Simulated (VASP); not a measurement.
Here is the system:

```yaml
crystal:
  lattice:
    - [4.82932, 0.00000, 0.00000]
    - [3.21955, 3.59956, 0.00000]
    - [0.00000, 0.00000, 31.07561]
  atoms:
    - { symbol: Pd, position: [0.44424, 0.44424, 0.26369] }
    - { symbol: Pd, position: [0.74980, 0.74980, 0.28723] }
    - { symbol: Pd, position: [0.05563, 0.05563, 0.31429] }
    - { symbol: Pd, position: [0.35158, 0.35158, 0.34535] }
    - { symbol: Pd, position: [0.65031, 0.65031, 0.37245] }
    - { symbol: Pd, position: [0.95093, 0.95093, 0.40082] }
    - { symbol: Pd, position: [0.24993, 0.24993, 0.42916] }
    - { symbol: Pd, position: [0.54972, 0.54972, 0.45752] }
    - { symbol: Pd, position: [0.84989, 0.84989, 0.48590] }
    - { symbol: Pd, position: [0.15011, 0.15011, 0.51410] }
    - { symbol: Pd, position: [0.45028, 0.45028, 0.54248] }
    - { symbol: Pd, position: [0.75007, 0.75007, 0.57084] }
    - { symbol: Pd, position: [0.04907, 0.04907, 0.59918] }
    - { symbol: Pd, position: [0.34969, 0.34969, 0.62755] }
    - { symbol: Pd, position: [0.64842, 0.64842, 0.65465] }
    - { symbol: Pd, position: [0.94437, 0.94437, 0.68571] }
    - { symbol: Pd, position: [0.25020, 0.25020, 0.71277] }
    - { symbol: Pd, position: [0.55576, 0.55576, 0.73631] }
```

Computed with PBE GGA, VASP's PBE PAW potentials (set 64) (plane waves; VASP). Settings: PREC = Normal, LREAL = Auto, 400 eV cut-off, 8×8×1 Γ-centred mesh, first-order Methfessel-Paxton smearing of 0.10 eV, potentials Pd.

Problem. Estimate the energy per atom (σ→0), band gap (on the k-mesh) with the smallest direct gap where there is one.

Solution. 
```yaml
band gap (on the k-mesh): none (metal, semimetal or under 0.01 eV)
energy per atom (σ→0): -5.017 eV/atom
```

Only differences to runs with the same potentials and settings are physical.

The cell is a thin slab with vacuum, built from Pd (fcc): (210) face.
